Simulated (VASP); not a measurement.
Computed with PBE GGA, VASP's PBE PAW potentials (set 64) (plane waves; VASP 6.6.1).

Input for VASP

POSCAR:
```
Te
1
    4.4858750000     0.0000000000     0.0000000000
   -2.2429370000     3.8848820000     0.0000000000
    0.0000000000     0.0000000000     5.7519920000
Te
3
Direct
  0.2567000000   0.0000000000   0.3333330000
  0.0000000000   0.2567000000   0.6666670000
  0.7433000000   0.7433000000   0.0000000000
```

KPOINTS:
```
kpoints
0
G
7 7 5
0 0 0
```

**INCAR**
```
ALGO=Normal
EDIFF=1E-6
ENCUT=300
GGA=PE
ISIF=2
ISMEAR=0
LASPH=.TRUE.
LCHARG=.FALSE.
LMAXMIX=4
LREAL=.FALSE.
LWAVE=.FALSE.
NELM=100
PREC=Accurate
SIGMA=0.2
SYSTEM=Te
```

POTCAR, in this order: Te (PBE.64 set). Program: vasp_std.

What VASP printed:

### OSZICAR
```
       N       E                     dE             d eps       ncg     rms          rms(c)
DAV:   1     0.597097366374E+02    0.59710E+02   -0.48393E+03   832   0.709E+02
DAV:   2    -0.541183268180E+01   -0.65122E+02   -0.61779E+02  1117   0.132E+02
DAV:   3    -0.924892302098E+01   -0.38371E+01   -0.38148E+01   987   0.375E+01
DAV:   4    -0.931900109319E+01   -0.70078E-01   -0.70063E-01  1168   0.619E+00
DAV:   5    -0.931981059391E+01   -0.80950E-03   -0.80950E-03   962   0.557E-01    0.134E+01
DAV:   6    -0.929924669043E+01    0.20564E-01   -0.22351E-02   892   0.101E+00    0.851E+00
DAV:   7    -0.929560366317E+01    0.36430E-02   -0.47097E-02   867   0.150E+00    0.337E-01
DAV:   8    -0.929479680819E+01    0.80685E-03   -0.83055E-03   837   0.591E-01    0.198E-01
DAV:   9    -0.929483855630E+01   -0.41748E-04   -0.25366E-04  1085   0.117E-01    0.107E-01
DAV:  10    -0.929489128915E+01   -0.52733E-04   -0.49064E-05   855   0.508E-02    0.156E-02
DAV:  11    -0.929488852460E+01    0.27646E-05   -0.22814E-05   862   0.316E-02    0.173E-02
DAV:  12    -0.929488888214E+01   -0.35755E-06   -0.19709E-06   678   0.927E-03
   1 F= -.92948889E+01 E0= -.92947784E+01  d E =-.220996E-03
```

### OUTCAR
```
------------------------ aborting loop because EDIFF is reached ----------------------------------------
  FORCE on cell =-STRESS in cart. coord.  units (eV):
  Direction    XX          YY          ZZ          XY          YZ          ZX
  --------------------------------------------------------------------------------------
  Total        2.3723533      2.3723537      3.9054478      0.0000003      0.0000000      0.0000000
  in kB       37.9181100     37.9181157     62.4220678      0.0000049      0.0000000      0.0000000
  external PRESSURE =      46.0860978 kB  Pullay stress =       0.0000000 kB
  volume of cell :      100.24
      direct lattice vectors                 reciprocal lattice vectors
     4.485875000  0.000000000  0.000000000     0.222921949  0.128704009  0.000000000
    -2.242937000  3.884882000  0.000000000     0.000000000  0.257408076  0.000000000
     0.000000000  0.000000000  5.751992000     0.000000000  0.000000000  0.173852815
 POSITION                                       TOTAL-FORCE (eV/Angst)
 -----------------------------------------------------------------------------------
      1.15152      0.00000      1.91733         0.770616      0.000000      0.000000
     -0.57576      0.99725      3.83466        -0.385308      0.667373     -0.000000
      1.66718      2.88763      0.00000        -0.385308     -0.667373     -0.000000
 -----------------------------------------------------------------------------------
    total drift:                                0.000256     -0.000364      0.000014
  FREE ENERGIE OF THE ION-ELECTRON SYSTEM (eV)
  ---------------------------------------------------
  free  energy   TOTEN  =        -9.2948888821 eV

  energy  without entropy=       -9.2946678860  energy(sigma->0) =       -9.29477838
```
(Selected blocks of OUTCAR.)

File OUTCAR:
```
 val. band max:        6.0188899985   @ k =   0.2857   0.2857   0.4000

 cond. band min:       6.7523316323   @ k =   0.0000   0.0000   0.4000


 Fermi energy:         6.4230198067

 k-point     1 :       0.0000    0.0000    0.0000
  band No.  band energies     occupation
      1      -7.7768      2.00000
      2      -4.1933      2.00000
      3      -4.1933      2.00000
      4       2.7773      2.00000
      5       3.1638      2.00000
      6       3.1638      2.00000
      7       4.3326      2.00000
      8       4.3326      2.00000
      9       5.3977      2.00000
     10       7.2998      0.00000
     11       7.2998      0.00000
     12       7.7753      0.00000
     13      11.0416      0.00000

 k-point     2 :       0.1429    0.0000    0.0000
  band No.  band energies     occupation
      1      -7.6501      2.00000
      2      -4.2491      2.00000
      3      -4.1565      2.00000
      4       2.0007      2.00000
      5       2.6266      2.00000
      6       2.9244      2.00000
      7       4.6379      2.00000
      8       5.0006      2.00000
      9       5.3913      2.00000
     10       7.1101      0.00000
     11       7.2570      0.00000
     12       7.7428      0.00000
     13      10.6990      0.00000

 k-point     3 :       0.2857    0.0000    0.0000
  band No.  band energies     occupation
      1      -7.3095      2.00000
      2      -4.4812      2.00000
      3      -4.0667      2.00000
      4       1.2482      2.00000
      5       1.9921      2.00000
      6       2.5217      2.00000
      7       4.1877      2.00000
      8       4.9486      2.00000
      9       5.2425      2.00000
     10       7.2312      0.00000
     11       7.4074      0.00000
     12       8.6429      0.00000
     13       9.8202      0.00000

 k-point     4 :       0.4286    0.0000    0.0000
  band No.  band energies     occupation
      1      -6.9338      2.00000
      2      -4.8281      2.00000
      3      -3.9872      2.00000
...
```

Unless said otherwise, spin-orbit coupling is left out, though it shifts the bands of the heavy elements here.

The structure comes from a computed database's Te entry; how it stands against other phases isn't given here. It is trigonal tellurium with the entry's lattice scaled by 0.98, which makes the volume 5.9 % smaller, and nothing was relaxed. The printed band edges are only those on this k-mesh. It misses the H point, near which tellurium's band edges lie, so their difference overestimates the gap.
